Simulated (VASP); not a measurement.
Output of a VASP run:

**OUTCAR**
```
 ion  position               nearest neighbor table
   1  0.750  0.250  0.750-   5 2.08   6 2.08   4 3.40   2 3.40   3 3.40   3 3.40   4 3.40   2 3.40
                             3 3.40   3 3.40   2 3.40   4 3.40   4 3.40   2 3.40
   2  0.250  0.750  0.750-   5 2.08   6 2.08   4 3.40   1 3.40   3 3.40   3 3.40   4 3.40   1 3.40
                             4 3.40   4 3.40   1 3.40   3 3.40   3 3.40   1 3.40
   3  0.750  0.750  0.250-   5 2.08   6 2.08   4 3.40   1 3.40   2 3.40   1 3.40   2 3.40   1 3.40
                             4 3.40   1 3.40   2 3.40   4 3.40   2 3.40   4 3.40
   4  0.250  0.250  0.250-   5 2.08   6 2.08   3 3.40   1 3.40   2 3.40   1 3.40   2 3.40   2 3.40
                             3 3.40   2 3.40   1 3.40   3 3.40   1 3.40   3 3.40
   5  0.000  0.000  0.000-   1 2.08   2 2.08   3 2.08   4 2.08
   6  0.500  0.500  0.500-   1 2.08   2 2.08   3 2.08   4 2.08
  LATTYP: Found a simple cubic cell.
 ALAT       =     4.8056310829
 Subroutine PRICEL returns:
 Original cell was already a primitive cell.
 Subroutine GETGRP returns: Found 48 space group operations
The static configuration has the point symmetry T_d .
 The point group associated with its full space group is O_h .
The dynamic configuration has the point symmetry T_d .
 Subroutine INISYM returns: Found 48 space group operations
 Subroutine IBZKPT returns following result:
 Found     20 irreducible k-points:

 Following reciprocal coordinates:
            Coordinates               Weight
  0.000000  0.000000  0.000000      1.000000
  0.166667  0.000000  0.000000      6.000000
  0.333333  0.000000  0.000000      6.000000
  0.500000  0.000000  0.000000      3.000000
  0.166667  0.166667  0.000000     12.000000
  0.333333  0.166667  0.000000     24.000000
  0.500000  0.166667  0.000000     12.000000
  0.333333  0.333333  0.000000     12.000000
  0.500000  0.333333  0.000000     12.000000
  0.500000  0.500000  0.000000      3.000000
  0.166667  0.166667  0.166667      8.000000
  0.333333  0.166667  0.166667     24.000000
  0.500000  0.166667  0.166667     12.000000
  0.333333  0.333333  0.166667     24.000000
  0.500000  0.333333  0.166667     24.000000
  0.500000  0.500000  0.166667      6.000000
  0.333333  0.333333  0.333333      8.000000
  0.500000  0.333333  0.333333     12.000000
  0.500000  0.500000  0.333333      6.000000
  0.500000  0.500000  0.500000      1.000000
   k-points           NKPTS =     20   k-points in BZ     NKDIM =     20   number of bands    NBANDS=     33
   number of dos      NEDOS =    301   number of ions     NIONS =      6
   total plane-waves  NPLWV =  46656
   dimension x,y,z NGX =    36 NGY =   36 NGZ =   36
   dimension x,y,z NGXF=    72 NGYF=   72 NGZF=   72
   ions per type =               4   2
   PREC   = accura    normal or accurate (medium, high low for compatibility)
   ISTART =      0    job   : 0-new  1-cont  2-samecut
   ICHARG =      2    charge: 1-file 2-atom 10-const
   ISPIN  =      1    spin polarized calculation?
   LNONCOLLINEAR =      F non collinear calculations
   LSORBIT =      F    spin-orbit coupling
   INIWAV =      1    electr: 0-lowe 1-rand  2-diag
   ENCUT  =  520.0 eV  38.22 Ry    6.18 a.u.   8.94  8.94  8.94*2*pi/ulx,y,z
   NELM   =    100;   NELMIN=  2; NELMDL= -5     # of ELM steps
   EDIFF  = 0.1E-05   stopping-criterion for ELM
   LREAL  =      F    real-space projection
   NLSPLINE    = F    spline interpolate recip. space projectors
   LMAXMIX     =    4 max onsite mixed and CHGCAR
   VOSKOWN=      0    Vosko Wilk Nusair interpolation
   EDIFFG = -.2E-01   stopping-criterion for IOM
   NSW    =     60    number of steps for IOM
   NBLOCK =      1;   KBLOCK =     60    inner block; outer block
   IBRION =      2    ionic relax: 0-MD 1-quasi-New 2-CG
   NFREE  =      1    steps in history (QN), initial steepest desc. (CG)
   ISIF   =      3    stress and relaxation
   ISYM   =      2    0-nonsym 1-usesym 2-fastsym
   TEIN   =    0.0    initial temperature
   TEBEG  =    0.0;   TEEND  =   0.0 temperature during run
   SMASS  =  -3.00    Nose mass-parameter (am)
   PSTRESS=    0.0 pullay stress
   NELECT =      56.0000    total number of electrons
   EFERMI =   0.00;   METHOD = LEGACY
   ISMEAR =     1;   SIGMA  =   0.10  broadening in eV -4-tet -1-fermi 0-gaus
   IALGO  =     38    algorithm
...
```

OSZICAR:
```
       N       E                     dE             d eps       ncg     rms          rms(c)
DAV:   1     0.385222140239E+03    0.38522E+03   -0.28929E+04  1320   0.163E+03
DAV:   2    -0.275301751326E+01   -0.38798E+03   -0.37614E+03  1463   0.359E+02
DAV:   3    -0.257416109217E+02   -0.22989E+02   -0.22680E+02  1501   0.851E+01
DAV:   4    -0.260454743903E+02   -0.30386E+00   -0.30337E+00  1435   0.105E+01
DAV:   5    -0.260488055203E+02   -0.33311E-02   -0.33301E-02  1512   0.106E+00    0.198E+01
DAV:   6    -0.221006681184E+02    0.39481E+01   -0.27209E+01  1630   0.376E+01    0.117E+01
DAV:   7    -0.217408841901E+02    0.35978E+00   -0.25869E+00  1500   0.131E+01    0.833E+00
DAV:   8    -0.218524144246E+02   -0.11153E+00   -0.17003E+00  1371   0.700E+00    0.409E+00
DAV:   9    -0.217185461962E+02    0.13387E+00   -0.44805E-01  1595   0.411E+00    0.728E-01
DAV:  10    -0.217186339276E+02   -0.87731E-04   -0.30230E-02  1360   0.104E+00    0.248E-01
DAV:  11    -0.217185303125E+02    0.10362E-03   -0.94746E-04  1586   0.176E-01    0.144E-01
DAV:  12    -0.217185337751E+02   -0.34627E-05   -0.18008E-04  1343   0.100E-01    0.323E-02
DAV:  13    -0.217185169598E+02    0.16815E-04   -0.81643E-05  1894   0.694E-02    0.118E-02
DAV:  14    -0.217185174807E+02   -0.52093E-06   -0.83520E-06  1321   0.176E-02
   1 F= -.21718517E+02 E0= -.21718670E+02  d E =-.217185E+02
```

File OUTCAR:
```
------------------------ aborting loop because EDIFF is reached ----------------------------------------
  FORCE on cell =-STRESS in cart. coord.  units (eV):
  Direction    XX          YY          ZZ          XY          YZ          ZX
  --------------------------------------------------------------------------------------
  Total       -0.0408959     -0.0408959     -0.0408959     -0.0000000     -0.0000000      0.0000000
  in kB       -0.5903894     -0.5903894     -0.5903894     -0.0000000     -0.0000000      0.0000000
  external PRESSURE =      -0.5903894 kB  Pullay stress =       0.0000000 kB
  volume of cell :      110.98
      direct lattice vectors                 reciprocal lattice vectors
     4.805631083  0.000000000  0.000000000     0.208089215  0.000000000  0.000000000
     0.000000000  4.805631083  0.000000000     0.000000000  0.208089215  0.000000000
     0.000000000  0.000000000  4.805631083     0.000000000  0.000000000  0.208089215
  FREE ENERGIE OF THE ION-ELECTRON SYSTEM (eV)
  ---------------------------------------------------
  free  energy   TOTEN  =       -21.7185174807 eV

  energy  without entropy=      -21.7189740017  energy(sigma->0) =      -21.71866965

 reached required accuracy - stopping structural energy minimisation
```
(Selected blocks of OUTCAR.)

POSCAR:
```
Ag2O
1
    4.8056310829    -0.0000000000     0.0000000000
   -0.0000000000     4.8056310829    -0.0000000000
   -0.0000000000    -0.0000000000     4.8056310829
Ag O
4 2
Direct
  0.7500000000   0.2500000000   0.7500000000
  0.2500000000   0.7500000000   0.7500000000
  0.7500000000   0.7500000000   0.2500000000
  0.2500000000   0.2500000000   0.2500000000
  0.0000000000   0.0000000000   0.0000000000
  0.5000000000   0.5000000000   0.5000000000
```

Task: Write an INCAR and KPOINTS that could have produced this output.

Result: Several could match; the one computed here: the input of the run itself, PW91 GGA, plane waves, VASP's PBE PAW potentials (set 64).

**KPOINTS**
```
kpoints
0
Gamma
 6 6 6
```

INCAR:
```
SYSTEM = Ag2O
PREC = Accurate; ENCUT = 520; LREAL = F
LASPH = T
EDIFF = 1E-6; NELM = 100; ALGO = Normal
LMAXMIX = 4
ISMEAR = 1; SIGMA = 0.1
GGA = 91
IBRION = 2; NSW = 60; ISIF = 3
EDIFFG = -0.02
LWAVE = F; LCHARG = F
```

POTCAR, in this order: Ag O (PBE.64 set). Program: vasp_std.

The compound is Ag2O in the cuprite structure. It was relaxed first. The start is the result of an earlier pass.
